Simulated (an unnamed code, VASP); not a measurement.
# InTe: VASP beside the unnamed code, part 2 of 2

One calculation is typed for both programs; each brings its own data sets. How far apart do they land? The cell is taken from a series of runs on this material, whose earlier steps may have relaxed, scaled, displaced or heated it; both programs get it as it stands.

VASP 6.6.1 and the unnamed code.

So far: Set-up; VASP: zone-centre phonons, PBE.

### 3. The unnamed code: zone-centre phonons, PBE

Level of this step: the unnamed code beside VASP: Kohn-Sham DFT, plane waves, PBE (unnamed code).

The unnamed code runs on its PAW soft_1 files.

The same cell, functional and mesh now go to the unnamed code, which takes its cutoff from its data sets.

The input, input.yaml:

```yaml
crystal:
  lattice:
    - [4.5147365223, 0.0, 0.0]
    - [-2.2573682611, 3.9098765197, 0.0]
    - [0.0, 0.0, 34.500008]
  atoms:
    - { symbol: In, position: [0.3333333333, 0.6666666667, 0.3598944117] }
    - { symbol: In, position: [0.3333333333, 0.6666666667, 0.2777865998] }
    - { symbol: Te, position: [0.6666666667, 0.3333333333, 0.3979280096] }
    - { symbol: Te, position: [0.6666666667, 0.3333333333, 0.2397530019] }
  periodic: [true, true, false]
kpoints:
  mp_grid: { grid: [9, 9, 1] }
hamiltonian:
  xc: pbe
  pseudopotentials: { kind: paw, paw: { folder: soft_1 } }
scf:
  occupations: { method: fixed }
output:
  eigenvalues: true
phonons:
  method: dfpt
```

On the command line:

```
> dft run input.yaml --threads 4 --pin off --max-ram 16384MiB --backend cpu --events-out ev --progress --plain --runs-dir out
```

Numbers of over 12 decimals in the logs are rounded to 6 here.

Log:

```text
Warning: crystal.symmetry: narrowed to the stabiliser of the run's FFT grids — unitary ops 12 → 6. A phonons.method: dfpt run fills in the rows of the dynamical matrix that it does not solve by its symmetry operations, which is exact only for operations that map its FFT grids onto themselves: filled in by any other, the frequencies could depend on the order in which like atoms are typed, or, by more than the grids' own error, on where the crystal sits among the grids' points. Excluded: 6 operations. The run can therefore solve more perturbations, solve them on more k-points, or both, and cost more. [rest of the remark cut]
Engine: dft, x86_64-unknown-linux-gnu
Pseudopotentials: kind: paw
Pseudopotential: In, paw, valence charge 13, recommended cutoff 420 eV (normal), soft_1/In.paw
Pseudopotential: Te, paw, valence charge 16, recommended cutoff 420 eV (normal), soft_1/Te.paw
Functional definition: PBE
  parameter kappa = 0.804
  parameter beta = 0.066725
  exchange = pbe_x(kappa = kappa, mu = beta*pi^2/3)
  correlation = pbe_c(beta = beta)
Crystal: 4 atoms, lattice volume = 608.996 Å³
Basis set: ecut = 420 eV, 11881 PW (Γ), exchange–correlation on 64×64×480 points (8 copies of the dense FFT grid, shifted against one another)
Bands: 35, of which v1, the nominal top of the filled ones, is band 29 counted from 1 (28 counted from 0)
Symmetry: 12 space group operations
k-points: 25 of 81 (irreducible under 2 space group operations, time reversal used)
Non-local potential: In, projectors of the file, l = 0: 2, l = 1: 2, l = 2: 2, l = 3: 1
Non-local potential: Te, projectors of the file, l = 0: 2, l = 1: 2, l = 2: 2, l = 3: 1
PAW form: soft (Blöchl's): semilocal exchange-correlation on the pseudo side does not see the compensation charge
PAW one-centre angular grid: In, 590 points (default); XC on 64 Gauss nodes
PAW one-centre angular grid: Te, 590 points (default); XC on 64 Gauss nodes
Initial density: superposition of atomic densities (neutral atoms: chi_scale 0, normalization atom)
Initial wavefunctions: pseudopotential atomic-orbital guess
Functional: x = pbe(κ = 0.804, μ = 0.219515), c = pbe(β = 0.066725)
iter 1 solved again at ethr=1.69e-3 eV; its pass at ethr=3.10e-3 eV (dr2=9.82e-1 eV) is discarded
SCF iter   1: F=—  HF=-25157.439287 eV  |F-HF|=—  |Δ(HF+E_count)|=         —  Δρ=9.94e-3  dr2=9.80e-1  ethr=1.69e-3  ⟨swp⟩=1.1  Hψ=4711  notcnv=0  defer=90
preconditioner: auto → Resta (q_TF=auto, 1.844 Å⁻¹)  ε∞=1.5  [insulator: Δε(μ)=0.951 eV  Ē_g=12.723 eV  n_scr=74 (ndim 8)  ℏωp=9.3 eV  f_vac=0.723  ε∞_Penn≈1.5  vacuum switching on, ρ_ref=1.2e-2 e/Å³]
SCF iter   2: F=—  HF=-25157.274051 eV  |F-HF|=—  |Δ(HF+E_count)|=   1.65e-1  Δρ=5.40e-3  dr2=2.74e-1  ethr=1.69e-3  ⟨swp⟩=4.3  Hψ=1626  notcnv=0  defer=100
SCF iter   3: F=—  HF=-25157.274594 eV  |F-HF|=—  |Δ(HF+E_count)|=   5.43e-4  Δρ=2.85e-3  dr2=1.67e-1  ethr=4.73e-4  ⟨swp⟩=4.3  Hψ=1802  notcnv=0  defer=100
SCF iter   4: F=—  HF=-25157.251776 eV  |F-HF|=—  |Δ(HF+E_count)|=   2.28e-2  Δρ=9.23e-4  dr2=5.01e-3  ethr=2.88e-4  ⟨swp⟩=3.1  Hψ=1184  notcnv=0  defer=100
SCF iter   5: F=—  HF=-25157.253622 eV  |F-HF|=—  |Δ(HF+E_count)|=   1.85e-3  Δρ=2.86e-4  dr2=4.52e-4  ethr=8.63e-6  ⟨swp⟩=4.1  Hψ=2002  notcnv=0  defer=100
SCF iter   6: F=—  HF=-25157.253669 eV  |F-HF|=—  |Δ(HF+E_count)|=   4.74e-5  Δρ=8.67e-5  dr2=3.46e-5  ethr=7.80e-7  ⟨swp⟩=2.8  Hψ=1649  notcnv=0  defer=100
SCF iter   7: F=—  HF=-25157.253708 eV  |F-HF|=—  |Δ(HF+E_count)|=   3.91e-5  Δρ=2.24e-5  dr2=5.19e-6  ethr=5.96e-8  ⟨swp⟩=3.1  Hψ=1671  notcnv=0  defer=100
SCF iter   8: F=—  HF=-25157.253809 eV  |F-HF|=—  |Δ(HF+E_count)|=   1.01e-4  Δρ=7.95e-6  dr2=4.02e-7  ethr=8.95e-9  ⟨swp⟩=3.6  Hψ=1751  notcnv=0  defer=99
SCF iter   9: F=—  HF=-25157.253809 eV  |F-HF|=—  |Δ(HF+E_count)|=   1.23e-7  Δρ=7.78e-7  dr2=4.97e-9  ethr=6.94e-10  ⟨swp⟩=3.4  Hψ=1663  notcnv=0  defer=99
SCF iter  10: F=—  HF=-25157.253809 eV  |F-HF|=—  |Δ(HF+E_count)|=   5.36e-9  Δρ=4.67e-7  dr2=1.33e-9  ethr=8.56e-12  ⟨swp⟩=3.1  Hψ=1788  notcnv=0  defer=99
SCF iter  11: F=-25157.253809 eV  HF=-25157.253809 eV  |F-HF|=1.82e-11  |Δ(HF+E_count)|=  3.60e-10  Δρ=9.86e-8  dr2=6.12e-11  ethr=1.00e-12  ⟨swp⟩=25.7  Hψ=9603  notcnv=0
SCF 1 converged in 11 iterations: F = -25157.253809 eV  dr2 = 6.12e-11
  greatest PAW one-centre occupation: 0.998 electrons in one spin orbital (limit 2), on the Te atom at site 2 (counted from 0), in its partial waves of l = 2
DFPT response loops at Γ: preconditioner auto → none (the input reference at scf.mixing.eps_inf says where Resta's filter doesn't serve); β = 0.50; Broyden in place of MSR1
SCF converged after 11 iterations
Free energy (F): -25157.253809 eV
Harris-Foulkes:  -25157.253809 eV  (|F-HF|=1.82e-11)
Internal energy: -25157.253809 eV  (E = F + TS)
E sigma→0 (E₀):  -25157.253809 eV
Fermi energy:    -5.323180 eV
--- Per-component energies (eV) ---
  E_band       = -1387.543901
  E_kinetic    = 776.520741
  E_local      = -109690.148710  (includes V_loc(G=0)·N_el)
  E_nonlocal   = 785.945580
  E_hartree    = 54233.013734
  E_xc         = -528.080944
  E_vxc        = -378.741319  (∫ρ·V_xc dr)
  E_paw        = -17761.364312  (= ΣΔE_a)
  E_vpaw       = -1347.147662  (= ΣTr[D̂ρ^β])
  E_aug_tail   = 0.000485  (compensation charges beyond the density's cutoff)
  E_ewald      = 47026.859617
  E_smearing   = -0.000000  (= −TS)
  E_closure    = -0.000000  (closes the sum)
  Σ components = -25157.253809   (vs F -25157.253809, Δ=0.00e0)
--- Band table (eV; the first three rows and the last of 25) ---
  k-point 0: bands = [... 25 lower, -6.0783, -5.9602, -5.9602, -5.4013, -4.4676, -3.5210, -1.9425, -1.9425, ... 2 higher]
  k-point 1: bands = [... 25 lower, -6.4801, -6.2193, -6.0825, -5.3232, -3.9210, -3.0679, -2.1929, -1.7706 (-1.7706°), ... 2 higher]
  k-point 2: bands = [... 25 lower, -6.8844, -6.5284, -6.3566, -5.4673, -3.5313, -3.1354, -1.7233, -1.4524 (-1.4524°), ... 2 higher]
  k-point 24: bands = [... 25 lower, -7.5153, -7.3285, -6.6699, -5.9725, -3.1939, -2.5840, -1.9394, -1.2122, ... 2 higher]
  ° read free of the cell's end (the report's vacuum.weakly_bound_levels)
--- Phonons (Γ-DFPT): 8 representative perturbations + reference, on 25 of 81 k-points (Σ response iterations 32) ---
  ASR residual: 2.484e-4 → 0.000e0 eV/Å²; symmetrization residual: 5.672e-5 eV/Å²
  The last average, over the group as it would stand without the narrowing to the FFT grids, took up to 7.095e-6 eV/Å² of the zone centre's force constants
  ASR residual per site (eV/Å²): 6.87e-5 7.33e-5 2.48e-4 2.35e-4
  Γ frequencies (cm⁻¹): 0.00 0.00 0.00 30.99 30.99 76.07 124.25 124.25 129.00 129.00 142.03 185.29
  non-analytic LO–TO correction: not included (Born effective charges unavailable; polar crystals: no LO–TO splitting at Γ)
```

Run time: 99 s. Hardware: 4 threads of Intel Xeon Platinum 8488C (Sapphire Rapids), shared host; peak memory 2.4 GiB.

Reading the cycles: dr2 is the Hartree energy of the density residual (eV), the measure of convergence; HF is the Harris–Foulkes estimate of the energy, which meets the free energy F at convergence.

### 4. Differences

Known differences besides the potentials themselves: fixed occupations in the unnamed code, narrow Gaussian smearing in VASP; the unnamed code cuts the interaction across the vacuum, VASP repeats the sheet without a dipole correction; the data sets hold 58 valence electrons in the unnamed code (on its PAW soft_1 files) and 38 in VASP; the cutoff is 420 eV in the unnamed code and 500 eV in VASP. Total energies have different zeros and are not compared.

Compared:

```tsv
quantity	unnamed code	VASP	difference
optical mode 1 to 2 (cm⁻¹)	31.0	29.4	+1.6
optical mode 3 (cm⁻¹)	76.1	76.2	-0.20 %
optical mode 4 to 5 (cm⁻¹)	124.2	124.0	+0.18 %
optical mode 6 to 7 (cm⁻¹)	129.0	128.8	+0.16 %
optical mode 8 (cm⁻¹)	142.0	142.1	-0.03 %
optical mode 9 (cm⁻¹)	185.3	185.6	-0.16 %
```

Modes are paired by rising frequency, not by their patterns, so a pair may set unlike modes beside each other; they are those without the splitting of longitudinal modes. Where the cell holds vacuum, a pressure given here is an average over it and none of the material.

### 5. Summary of results

| Property | Result |
| --- | --- |
| r.m.s. difference of the optical zone-centre modes, each program's sorted by frequency (zone-centre phonons, PBE) | 0.77 cm⁻¹ |

**Reading.** The r.m.s. difference of the optical zone-centre modes, each program's sorted by frequency is 0.77 cm⁻¹ (zone-centre phonons, PBE). The data sets hold unlike numbers of valence electrons (58 in the unnamed code and 38 in VASP), so part of the differences may come from the potentials. How closely two codes agree says nothing of how well the functional describes the real material.

[Lines on the potential files, build, host, timing and source positions are cut from VASP's logs without a mark.]

[Logs are printed without paths, hosts, clocks, repeated set-up lines and the standing remarks that a program may print on its own settings, such as how far it seeks lower states.]

[Hosts, paths, dates, database ids (printed as entryN), source tags and the programs' standing remarks are cut or masked in the printed files.]

[VASP runs that did not converge can be left out without a line of their own.]
